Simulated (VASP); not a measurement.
Computed with PBE GGA, VASP's PBE PAW potentials (set 64) (plane waves; VASP).

VASP input:

### POSCAR
```
AlN(110) slab
1.0
  4.4011424482   0.0000000000   0.0000000000
  0.0000000000   3.1120779699   0.0000000000
  0.0000000000   0.0000000000  24.4086385495
Al N
6 6
Cartesian
  0.0000000000   0.0000000000  16.0944216349
  2.2005712241   1.5560389850  14.5383709274
  0.0000000000   0.0000000000  12.9823446285
  2.2005712241   1.5560389850  11.4262939210
  0.0000000000   0.0000000000   9.8702676221
  2.2005712241   1.5560389850   8.3142169146
  1.1002856120   0.0000000000  14.5383709274
  3.3008568361   1.5560389850  16.0944216349
  1.1002856120   0.0000000000  11.4262939210
  3.3008568361   1.5560389850  12.9823446285
  1.1002856120   0.0000000000   8.3142169146
  3.3008568361   1.5560389850   9.8702676221
```

### INCAR
```
ALGO=Normal
DIPOL=0.5 0.5 0.5
EDIFF=1E-5
EDIFFG=-0.03
ENCUT=450
GGA=PE
IBRION=2
IDIPOL=3
ISIF=2
ISMEAR=0
LASPH=T
LCHARG=F
LDIPOL=T
LREAL=F
LWAVE=T
NELM=100
NELMIN=4
NSW=50
PREC=Normal
SIGMA=0.05
SYSTEM=AlN(110) slab
```

File KPOINTS:
```
Automatic
0
G
  5 7 1
0 0 0
```

POTCAR, in this order: Al N (PBE.64 set). Program: vasp_std.

Problem. What will the output report for the number of irreducible k-points (NKPTS), largest plane-wave count, number of space-group operations, FFT grid (NGX, NGY, NGZ)?

Solution. 
```json
{
 "number of irreducible k-points (NKPTS)": "12",
 "largest_plane_wave_count": "7289",
 "number_of_space_group_operations": "4",
 "FFT grid (NGX, NGY, NGZ)": "24 × 16 × 128"
}
```

The cell is a thin slab with vacuum, built from AlN (zinc blende, a metastable form; wurtzite is the usual one): (110) face.
